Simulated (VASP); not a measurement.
# LaAl2: convergence with the plane-wave cutoff and speed settings, part 3 of 4

Aim: find what the plane-wave cutoff and speed settings change for LaAl2, and what they cost. The series runs use r2SCAN. The start is a computed cell from the Materials Project.

VASP 6.6.1; r2SCAN; plane waves and PAW (La, Al).

Still holding for the runs below: The k-mesh is coarse for a metal.

So far. Step 9 (Plane-wave cutoff: ENCUT = 480): Against the run before the energy moves by -0.05 meV an atom and the pressure by -0.01 GPa, after 16 cycles in 35 s. Step 11 (Speed settings: KPAR = 1, NCORE = 1): The series starts at -14.9488 eV an atom and -0.06 GPa, after 18 cycles in 28 s.

**12. Speed settings: KPAR = 1, NCORE = 2**

The input, INCAR:

```
SYSTEM = LaAl2
PREC = Accurate
ENCUT = 400
EDIFF = 1E-06
NELM = 100
ISMEAR = -1
SIGMA = 0.05
LREAL = .FALSE.
ALGO = Normal
METAGGA = R2SCAN
LASPH = .TRUE.
NBANDS = 23
LORBIT = 11
LWAVE = .FALSE.
LCHARG = .FALSE.
KPAR = 1
NCORE = 2
ISIF = 2
```

The input, POSCAR:

```
LaAl2
1.0
    0.0000000000      4.0644642176      4.0644642176
    4.0644642176      0.0000000000      4.0644642176
    4.0644642176      4.0644642176      0.0000000000
La Al
2 4
Direct
    0.0000000000      0.0000000000      0.0000000000
    0.2500000000      0.2500000000      0.2500000000
    0.6250000000      0.6250000000      0.6250000000
    0.1250000000      0.6250000000      0.6250000000
    0.6250000000      0.1250000000      0.6250000000
    0.6250000000      0.6250000000      0.1250000000
```

The input, KPOINTS:

```
Automatic mesh
0
Gamma
6 6 6
0 0 0
```

Potentials, in the order of the species: La and Al (PBE family, release 64).

Launch:

```bash
$ mpirun -np 8 vasp_std
```

The log of the run:

```text
[banner, memory and clock lines left out]
running    8 mpi-ranks, on    1 nodes
[...]
[... a notice as in an earlier step ...]

 LDA part: xc-table for (None), standard interpolation
 [... a notice as in an earlier step ...]

 POSCAR, INCAR and KPOINTS ok, starting setup
[...]
entering main loop
       N       E                     dE             d eps       ncg     rms          rms(c)
[... 1 cycle as in an earlier step ...]
DAV:   2    -0.474272661695E+02   -0.28424E+03   -0.27812E+03  1232   0.310E+02
DAV:   3    -0.936143077319E+02   -0.46187E+02   -0.44965E+02  1336   0.155E+02
DAV:   4    -0.969821382090E+02   -0.33678E+01   -0.33201E+01  1512   0.420E+01
DAV:   5    -0.972058415933E+02   -0.22370E+00   -0.22106E+00  1264   0.874E+00    0.767E+00
DAV:   6    -0.896309175190E+02    0.75749E+01   -0.31514E+00  1288   0.969E+00    0.423E+00
DAV:   7    -0.896991871760E+02   -0.68270E-01   -0.66400E-01  1496   0.518E+00    0.253E+00
[... 1 cycle as in an earlier step ...]
DAV:   9    -0.897108451281E+02    0.92937E-02   -0.42797E-02  1440   0.161E+00    0.321E-01
DAV:  10    -0.897138154043E+02   -0.29703E-02   -0.64419E-02  1264   0.134E+00    0.218E-01
DAV:  11    -0.897104058025E+02    0.34096E-02   -0.19401E-02  1376   0.902E-01    0.730E-02
DAV:  12    -0.897105807685E+02   -0.17497E-03   -0.16523E-03  1288   0.271E-01    0.329E-02
[...]
DAV:  16    -0.897106217726E+02    0.10024E-05   -0.10602E-06   832   0.883E-03    0.394E-03
DAV:  17    -0.897106196072E+02    0.21654E-05   -0.34567E-06   936   0.119E-02    0.712E-04
DAV:  18    -0.897106200493E+02   -0.44207E-06   -0.32889E-07   744   0.109E-02
   1 F= -.89710620E+02 E0= -.89692659E+02  d E =-.359224E-01
```

Wall time 26 s (8 MPI ranks of Intel Xeon 6975P-C (Granite Rapids), shared host); peak memory 1.1 GiB; 3.1 min of CPU time.

From OUTCAR (step 12):

```text
  Total       -0.0489833     -0.0489833     -0.0489833      0.0000000     -0.0000000      0.0000000
  in kB       -0.5844119     -0.5844119     -0.5844119      0.0000000     -0.0000000      0.0000000
  external PRESSURE =      -0.5844119 kB  Pullay stress =       0.0000000 kB

 POSITION                                       TOTAL-FORCE (eV/Angst)
 -----------------------------------------------------------------------------------
      0.00000      0.00000      0.00000        -0.000000      0.000000     -0.000000
      2.03223      2.03223      2.03223         0.000000     -0.000000      0.000000
      5.08058      5.08058      5.08058        -0.000000      0.000000     -0.000000
      5.08058      3.04835      3.04835         0.000000      0.000000     -0.000000
      3.04835      5.08058      3.04835         0.000000      0.000000     -0.000000
      3.04835      3.04835      5.08058        -0.000000      0.000000     -0.000000
 -----------------------------------------------------------------------------------
    total drift:                               -0.000000     -0.000000      0.000000

  FREE ENERGIE OF THE ION-ELECTRON SYSTEM (eV)
  ---------------------------------------------------
  free  energy   TOTEN  =       -89.7106200493 eV

  energy  without entropy=      -89.6746976512  energy(sigma->0) =      -89.69265885

[... 2 parts as in an earlier step ...]

[... 1 further part left out ...]
[key lines of the parts left out:]
E-fermi :   8.2552
```

Against the first of the series the energy stays within 0.01 meV an atom and the pressure within 0.01 GPa, after 18 cycles in 26 s.

**13. Speed settings: KPAR = 1, NCORE = 8**

INCAR, as its differences from that of step 12:

```diff
@@ -16,3 +16,3 @@
 KPAR = 1
-NCORE = 2
+NCORE = 8
 ISIF = 2
```

POSCAR is that of step 12.

KPOINTS is that of step 12.

Launch:

```bash
$ mpirun -np 8 vasp_std
```

The log of the run:

```text
[banner, memory and clock lines left out]
running    8 mpi-ranks, on    1 nodes
[...]
[... a notice as in an earlier step ...]

 [... a notice as in an earlier step ...]

 LDA part: xc-table for (None), standard interpolation
 POSCAR, INCAR and KPOINTS ok, starting setup
[...]
entering main loop
       N       E                     dE             d eps       ncg     rms          rms(c)
DAV:   1     0.236299211145E+03    0.23630E+03   -0.10056E+04   736   0.145E+03
DAV:   2    -0.515747501392E+02   -0.28787E+03   -0.28296E+03  1248   0.323E+02
DAV:   3    -0.938046042785E+02   -0.42230E+02   -0.41452E+02  1296   0.160E+02
DAV:   4    -0.969870556765E+02   -0.31825E+01   -0.31236E+01  1456   0.418E+01
[...]
DAV:  15    -0.897106220812E+02   -0.30270E-05   -0.71353E-06  1360   0.168E-02    0.578E-03
DAV:  16    -0.897106203202E+02    0.17609E-05   -0.17681E-06   808   0.107E-02    0.259E-03
DAV:  17    -0.897106197701E+02    0.55012E-06   -0.14644E-06   739   0.108E-02
   1 F= -.89710620E+02 E0= -.89692659E+02  d E =-.359224E-01
```

The job ended after 27 s (8 MPI ranks; peak memory 1.1 GiB; 3.3 min of CPU time).

From OUTCAR (step 13):

```text
  Total       -0.0505626     -0.0505626     -0.0505626      0.0000000     -0.0000000     -0.0000000
  in kB       -0.6032536     -0.6032536     -0.6032536      0.0000000     -0.0000000     -0.0000000
  external PRESSURE =      -0.6032536 kB  Pullay stress =       0.0000000 kB

  FREE ENERGIE OF THE ION-ELECTRON SYSTEM (eV)
  ---------------------------------------------------
  free  energy   TOTEN  =       -89.7106197701 eV

  energy  without entropy=      -89.6746974133  energy(sigma->0) =      -89.69265859

[... 3 parts as in an earlier step ...]

[... 1 further part left out ...]
[key lines of the parts left out:]
E-fermi :   8.2552
```

Against the first of the series the energy stays within 0.01 meV an atom and the pressure within 0.01 GPa, after 17 cycles in 27 s.

**14. Speed settings: KPAR = 2, NCORE = 1**

INCAR, as its differences from that of step 13:

```diff
@@ -15,4 +15,4 @@
 LCHARG = .FALSE.
-KPAR = 1
-NCORE = 8
+KPAR = 2
+NCORE = 1
 ISIF = 2
```

POSCAR is that of step 13.

KPOINTS is that of step 13.

Launch:

```bash
$ mpirun -np 8 vasp_std
```

The log of the run:

```text
[banner, memory and clock lines left out]
running    8 mpi-ranks, on    1 nodes
[...]
[... a notice as in an earlier step ...]

 [... a notice as in an earlier step ...]

 LDA part: xc-table for (None), standard interpolation
 [... a notice as in an earlier step ...]

 POSCAR, INCAR and KPOINTS ok, starting setup
[...]
entering main loop
       N       E                     dE             d eps       ncg     rms          rms(c)
[... 1 cycle as in an earlier step ...]
DAV:   2    -0.474272661701E+02   -0.28424E+03   -0.27812E+03  1232   0.310E+02
DAV:   3    -0.936143077320E+02   -0.46187E+02   -0.44965E+02  1336   0.155E+02
[... 1 cycle as in an earlier step ...]
DAV:   5    -0.972058415945E+02   -0.22370E+00   -0.22106E+00  1264   0.874E+00    0.767E+00
[... 1 cycle as in an earlier step ...]
DAV:   7    -0.896991871762E+02   -0.68270E-01   -0.66400E-01  1496   0.518E+00    0.253E+00
DAV:   8    -0.897201388647E+02   -0.20952E-01   -0.32363E-01  1312   0.371E+00    0.488E-01
DAV:   9    -0.897108451275E+02    0.92937E-02   -0.42797E-02  1440   0.161E+00    0.321E-01
DAV:  10    -0.897138154037E+02   -0.29703E-02   -0.64419E-02  1264   0.134E+00    0.218E-01
[...]
DAV:  16    -0.897106217735E+02    0.10007E-05   -0.10602E-06   832   0.883E-03    0.394E-03
DAV:  17    -0.897106196072E+02    0.21663E-05   -0.34567E-06   936   0.119E-02    0.712E-04
DAV:  18    -0.897106200497E+02   -0.44252E-06   -0.32890E-07   744   0.109E-02
   1 F= -.89710620E+02 E0= -.89692659E+02  d E =-.359224E-01
```

It took 27 s on 8 MPI ranks; peak memory 1.4 GiB; 3.2 min of CPU time.

OUTCAR, selected parts (step 14):

```text
 POSITION                                       TOTAL-FORCE (eV/Angst)
 -----------------------------------------------------------------------------------
      0.00000      0.00000      0.00000        -0.000000     -0.000000     -0.000000
      2.03223      2.03223      2.03223         0.000000      0.000000      0.000000
      5.08058      5.08058      5.08058        -0.000000      0.000000     -0.000000
      5.08058      3.04835      3.04835        -0.000000      0.000000     -0.000000
      3.04835      5.08058      3.04835        -0.000000      0.000000     -0.000000
      3.04835      3.04835      5.08058        -0.000000      0.000000     -0.000000
 -----------------------------------------------------------------------------------
    total drift:                               -0.000000     -0.000000      0.000000

  FREE ENERGIE OF THE ION-ELECTRON SYSTEM (eV)
  ---------------------------------------------------
  free  energy   TOTEN  =       -89.7106200497 eV

  energy  without entropy=      -89.6746976517  energy(sigma->0) =      -89.69265885

[... 3 parts as in an earlier step ...]

[... 1 further part left out ...]
[key lines of the parts left out:]
E-fermi :   8.2552
```

Against the first of the series the energy stays within 0.01 meV an atom and the pressure within 0.01 GPa, after 18 cycles in 27 s.

**15. Speed settings: KPAR = 2, NCORE = 4**

INCAR, as its differences from that of step 14:

```diff
@@ -16,3 +16,3 @@
 KPAR = 2
-NCORE = 1
+NCORE = 4
 ISIF = 2
```

POSCAR is that of step 14.

KPOINTS is that of step 14.

Launch:

```bash
$ mpirun -np 8 vasp_std
```

The log of the run:

```text
[banner, memory and clock lines left out]
running    8 mpi-ranks, on    1 nodes
[...]
[... a notice as in an earlier step ...]

 LDA part: xc-table for (None), standard interpolation
 POSCAR, INCAR and KPOINTS ok, starting setup
[...]
entering main loop
       N       E                     dE             d eps       ncg     rms          rms(c)
[... 1 cycle as in an earlier step ...]
DAV:   2    -0.515747501386E+02   -0.28787E+03   -0.28296E+03  1248   0.323E+02
DAV:   3    -0.938046042782E+02   -0.42230E+02   -0.41452E+02  1296   0.160E+02
DAV:   4    -0.969870556771E+02   -0.31825E+01   -0.31236E+01  1456   0.418E+01
DAV:   5    -0.972078955530E+02   -0.22084E+00   -0.21891E+00  1208   0.947E+00    0.766E+00
DAV:   6    -0.896273597639E+02    0.75805E+01   -0.32208E+00  1216   0.992E+00    0.422E+00
[... 1 cycle as in an earlier step ...]
DAV:   8    -0.897210966687E+02   -0.21180E-01   -0.34066E-01  1280   0.392E+00    0.490E-01
DAV:   9    -0.897110070631E+02    0.10090E-01   -0.41874E-02  1344   0.157E+00    0.319E-01
DAV:  10    -0.897135605635E+02   -0.25535E-02   -0.64151E-02  1152   0.140E+00    0.217E-01
DAV:  11    -0.897104506376E+02    0.31099E-02   -0.18448E-02  1393   0.932E-01    0.702E-02
[...]
DAV:  15    -0.897106220799E+02   -0.30254E-05   -0.71353E-06  1360   0.168E-02    0.578E-03
DAV:  16    -0.897106203213E+02    0.17586E-05   -0.17681E-06   808   0.107E-02    0.259E-03
DAV:  17    -0.897106197695E+02    0.55175E-06   -0.14644E-06   739   0.108E-02
   1 F= -.89710620E+02 E0= -.89692659E+02  d E =-.359224E-01
```

Elapsed: 25 s, on 8 MPI ranks; peak memory 1.3 GiB.

From OUTCAR (step 15):

```text
  Total       -0.0505626     -0.0505626     -0.0505626      0.0000000     -0.0000000      0.0000000
  in kB       -0.6032536     -0.6032536     -0.6032536      0.0000000     -0.0000000      0.0000000
  external PRESSURE =      -0.6032536 kB  Pullay stress =       0.0000000 kB

 POSITION                                       TOTAL-FORCE (eV/Angst)
 -----------------------------------------------------------------------------------
      0.00000      0.00000      0.00000        -0.000000     -0.000000     -0.000000
      2.03223      2.03223      2.03223         0.000000      0.000000      0.000000
      5.08058      5.08058      5.08058         0.000000     -0.000000     -0.000000
      5.08058      3.04835      3.04835         0.000000     -0.000000     -0.000000
      3.04835      5.08058      3.04835         0.000000     -0.000000     -0.000000
      3.04835      3.04835      5.08058         0.000000     -0.000000     -0.000000
 -----------------------------------------------------------------------------------
    total drift:                               -0.000000     -0.000000      0.000000

  FREE ENERGIE OF THE ION-ELECTRON SYSTEM (eV)
  ---------------------------------------------------
  free  energy   TOTEN  =       -89.7106197695 eV

  energy  without entropy=      -89.6746974127  energy(sigma->0) =      -89.69265859

[... 2 parts as in an earlier step ...]

[... 1 further part left out ...]
[key lines of the parts left out:]
E-fermi :   8.2552
```

Against the first of the series the energy stays within 0.01 meV an atom and the pressure within 0.01 GPa, after 17 cycles in 25 s.

**16. Speed settings: KPAR = 8, NCORE = 1**

INCAR, as its differences from that of step 15:

```diff
@@ -15,4 +15,4 @@
 LCHARG = .FALSE.
-KPAR = 2
-NCORE = 4
+KPAR = 8
+NCORE = 1
 ISIF = 2
```

POSCAR is that of step 15.

KPOINTS is that of step 15.

Launch:

```bash
$ mpirun -np 8 vasp_std
```

The log of the run:

```text
[... set-up lines as in an earlier step ...]
 entering main loop
       N       E                     dE             d eps       ncg     rms          rms(c)
[... 2 cycles as in an earlier step ...]
DAV:   3    -0.938046042784E+02   -0.42230E+02   -0.41452E+02  1296   0.160E+02
DAV:   4    -0.969870556769E+02   -0.31825E+01   -0.31236E+01  1456   0.418E+01
DAV:   5    -0.972078955523E+02   -0.22084E+00   -0.21891E+00  1208   0.947E+00    0.766E+00
DAV:   6    -0.896273597646E+02    0.75805E+01   -0.32208E+00  1216   0.992E+00    0.422E+00
[...]
DAV:  15    -0.897106220797E+02   -0.30258E-05   -0.71353E-06  1360   0.168E-02    0.578E-03
DAV:  16    -0.897106203211E+02    0.17586E-05   -0.17682E-06   808   0.107E-02    0.259E-03
DAV:  17    -0.897106197698E+02    0.55129E-06   -0.14644E-06   739   0.108E-02
   1 F= -.89710620E+02 E0= -.89692659E+02  d E =-.359224E-01
```

Run time: 31 s. Hardware: 8 MPI ranks; peak memory 2.3 GiB; 3.7 min of CPU time.

Parts of OUTCAR (step 16):

```text
  Total       -0.0505626     -0.0505626     -0.0505626      0.0000000     -0.0000000     -0.0000000
  in kB       -0.6032535     -0.6032535     -0.6032535      0.0000000     -0.0000000     -0.0000000
  external PRESSURE =      -0.6032535 kB  Pullay stress =       0.0000000 kB

 POSITION                                       TOTAL-FORCE (eV/Angst)
 -----------------------------------------------------------------------------------
      0.00000      0.00000      0.00000        -0.000000     -0.000000     -0.000000
      2.03223      2.03223      2.03223         0.000000      0.000000      0.000000
      5.08058      5.08058      5.08058        -0.000000      0.000000      0.000000
      5.08058      3.04835      3.04835        -0.000000      0.000000      0.000000
      3.04835      5.08058      3.04835        -0.000000      0.000000      0.000000
      3.04835      3.04835      5.08058        -0.000000      0.000000      0.000000
 -----------------------------------------------------------------------------------
    total drift:                               -0.000000     -0.000000      0.000000

  FREE ENERGIE OF THE ION-ELECTRON SYSTEM (eV)
  ---------------------------------------------------
  free  energy   TOTEN  =       -89.7106197698 eV

  energy  without entropy=      -89.6746974130  energy(sigma->0) =      -89.69265859

[... 2 parts as in an earlier step ...]

[... 1 further part left out ...]
[key lines of the parts left out:]
E-fermi :   8.2552
```

Against the first of the series the energy stays within 0.01 meV an atom and the pressure within 0.01 GPa, after 17 cycles in 31 s.

**17. Speed settings: LREAL = Auto**

INCAR, as its differences from that of step 16:

```diff
@@ -7,3 +7,3 @@
 SIGMA = 0.05
-LREAL = .FALSE.
+LREAL = Auto
 ALGO = Normal
@@ -16,3 +16,2 @@
 KPAR = 8
-NCORE = 1
 ISIF = 2
```

POSCAR is that of step 16.

KPOINTS is that of step 16.

Launch:

```bash
$ mpirun -np 8 vasp_std
```

The log of the run:

```text
[banner, memory and clock lines left out]
running    8 mpi-ranks, on    1 nodes
[...]
[... a notice as in an earlier step ...]

|                                                                             |
|               ----> ADVICE to this user running VASP <----                  |
|                                                                             |
|     You have a (more or less) 'small supercell' and for smaller cells       |
|     it is recommended to use the reciprocal-space projection scheme!        |
|     The real-space optimization is not efficient for small cells and it     |
|     is also less accurate ...                                               |
|     Therefore, set LREAL=.FALSE. in the INCAR file.                         |
|                                                                             |

 [... a notice as in an earlier step ...]

 LDA part: xc-table for (None), standard interpolation
 POSCAR, INCAR and KPOINTS ok, starting setup
[...]
entering main loop
       N       E                     dE             d eps       ncg     rms          rms(c)
DAV:   1     0.236298342214E+03    0.23630E+03   -0.10056E+04   736   0.145E+03
DAV:   2    -0.515754622062E+02   -0.28787E+03   -0.28296E+03  1248   0.323E+02
DAV:   3    -0.938053226600E+02   -0.42230E+02   -0.41452E+02  1296   0.160E+02
DAV:   4    -0.969876784317E+02   -0.31824E+01   -0.31236E+01  1456   0.418E+01
[...]
DAV:  15    -0.897113686603E+02   -0.30268E-05   -0.65075E-06  1320   0.159E-02    0.585E-03
DAV:  16    -0.897113669708E+02    0.16896E-05   -0.18864E-06   840   0.109E-02    0.244E-03
DAV:  17    -0.897113664066E+02    0.56417E-06   -0.14717E-06   747   0.105E-02
   1 F= -.89711366E+02 E0= -.89693405E+02  d E =-.359226E-01
```

Elapsed: 36 s, on 8 MPI ranks; peak memory 2.4 GiB.

Parts of OUTCAR (step 17):

```text
  Total       -0.0517556     -0.0517556     -0.0517556      0.0000000      0.0000000      0.0000000
  in kB       -0.6174869     -0.6174869     -0.6174869      0.0000000      0.0000000      0.0000000
  external PRESSURE =      -0.6174869 kB  Pullay stress =       0.0000000 kB

 POSITION                                       TOTAL-FORCE (eV/Angst)
 -----------------------------------------------------------------------------------
      0.00000      0.00000      0.00000        -0.000000     -0.000000     -0.000000
      2.03223      2.03223      2.03223         0.000000      0.000000      0.000000
      5.08058      5.08058      5.08058         0.000000     -0.000000      0.000000
      5.08058      3.04835      3.04835         0.000000     -0.000000      0.000000
      3.04835      5.08058      3.04835         0.000000     -0.000000      0.000000
      3.04835      3.04835      5.08058         0.000000     -0.000000      0.000000
 -----------------------------------------------------------------------------------
    total drift:                               -0.000000     -0.000000      0.000000

  FREE ENERGIE OF THE ION-ELECTRON SYSTEM (eV)
  ---------------------------------------------------
  free  energy   TOTEN  =       -89.7113664066 eV

  energy  without entropy=      -89.6754437828  energy(sigma->0) =      -89.69340509

[... 2 parts as in an earlier step ...]

[... 1 further part left out ...]
[key lines of the parts left out:]
E-fermi :   8.2552
```

Against the first of the series the energy moves by -0.12 meV an atom while the pressure stays within 0.01 GPa, after 17 cycles in 36 s.

(Part 3 of 4 ends here.)

[Lines on the potential files, build, host, timing and source positions are cut from VASP's logs without a mark.]

[Logs are printed without paths, hosts, clocks, repeated set-up lines and the standing remarks that a program may print on its own settings, such as how far it seeks lower states.]

[Hosts, paths, dates, database ids (printed as entryN), source tags and the programs' standing remarks are cut or masked in the printed files.]

[A measured line is paired with the nearest computed mode of its activity, which favours agreement.]

[In band tables of VASP the shares of atoms and orbitals are scaled to a sum of 1 inside the atoms' spheres.]
